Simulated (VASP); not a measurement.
Computed with revPBE GGA, VASP's PBE PAW potentials (set 64) (plane waves; VASP).

The input files of a VASP run:

### KPOINTS
```
Automatic mesh
0
Gamma
8 8 8
0 0 0
```

### POSCAR
```
MgSe
1
    0.0000000000     2.7726102572     2.7726102572
    2.7726102572    -0.0000000000     2.7726102572
    2.7726102572     2.7726102572    -0.0000000000
Mg Se
1 1
Direct
  0.0000000000   0.0000000000   0.0000000000
  0.5000000000   0.5000000000   0.5000000000
```

**INCAR**
```
ALGO  =  Normal
EDIFF  =  1E-6
EDIFFG  =  -0.01
ENCUT  =  520
GGA  =  RE
IBRION  =  2
ISIF  =  3
ISMEAR  =  0
LASPH  =  T
LCHARG  =  F
LMAXMIX  =  4
LREAL  =  F
LWAVE  =  F
NELM  =  100
NSW  =  60
PREC  =  Accurate
SIGMA  =  0.05
SYSTEM  =  MgSe
```

POTCAR, in this order: Mg Se (PBE.64 set). Program: vasp_std.

The run wrote:

File OSZICAR:
```
       N       E                     dE             d eps       ncg     rms          rms(c)
DAV:   1     0.263649627048E+02    0.26365E+02   -0.34727E+03   464   0.795E+02
DAV:   2    -0.603425274380E+01   -0.32399E+02   -0.31025E+02   576   0.102E+02
DAV:   3    -0.732149884423E+01   -0.12872E+01   -0.12872E+01   576   0.278E+01
DAV:   4    -0.732651114982E+01   -0.50123E-02   -0.50123E-02   720   0.204E+00
DAV:   5    -0.732651412633E+01   -0.29765E-05   -0.29765E-05   568   0.443E-02    0.302E+00
DAV:   6    -0.706305454958E+01    0.26346E+00   -0.56137E-01   504   0.351E+00    0.194E+00
DAV:   7    -0.702155335544E+01    0.41501E-01   -0.24332E-01   584   0.251E+00    0.964E-01
DAV:   8    -0.702220482856E+01   -0.65147E-03   -0.11403E-02   536   0.816E-01    0.216E-01
DAV:   9    -0.702218683937E+01    0.17989E-04   -0.12352E-04   664   0.877E-02    0.139E-01
DAV:  10    -0.702223158648E+01   -0.44747E-04   -0.23659E-04   576   0.929E-02    0.341E-02
DAV:  11    -0.702222339455E+01    0.81919E-05   -0.35449E-05   552   0.292E-02    0.153E-02
DAV:  12    -0.702222346320E+01   -0.68651E-07   -0.59258E-06   544   0.134E-02
   1 F= -.70222235E+01 E0= -.70222235E+01  d E =-.702222E+01
```

File OUTCAR:
```
------------------------ aborting loop because EDIFF is reached ----------------------------------------
  FORCE on cell =-STRESS in cart. coord.  units (eV):
  Direction    XX          YY          ZZ          XY          YZ          ZX
  --------------------------------------------------------------------------------------
  Total        0.0071649      0.0071649      0.0071649      0.0000000      0.0000000      0.0000000
  in kB        0.2692915      0.2692915      0.2692915      0.0000000      0.0000000      0.0000000
  external PRESSURE =       0.2692915 kB  Pullay stress =       0.0000000 kB
  volume of cell :       42.63
      direct lattice vectors                 reciprocal lattice vectors
     0.000000000  2.772610257  2.772610257    -0.180335479  0.180335479  0.180335479
     2.772610257  0.000000000  2.772610257     0.180335479 -0.180335479  0.180335479
     2.772610257  2.772610257  0.000000000     0.180335479  0.180335479 -0.180335479
 POSITION                                       TOTAL-FORCE (eV/Angst)
 -----------------------------------------------------------------------------------
      0.00000      0.00000      0.00000        -0.000000     -0.000000      0.000000
      2.77261      2.77261      2.77261         0.000000      0.000000      0.000000
 -----------------------------------------------------------------------------------
    total drift:                               -0.000000     -0.000000      0.000000
  FREE ENERGIE OF THE ION-ELECTRON SYSTEM (eV)
  ---------------------------------------------------
  free  energy   TOTEN  =        -7.0222234632 eV

  energy  without entropy=       -7.0222234632  energy(sigma->0) =       -7.02222346

 reached required accuracy - stopping structural energy minimisation
```
(Selected blocks of OUTCAR.)

The compound is MgSe in the rock salt structure. It was relaxed first. The start is the result of an earlier pass.
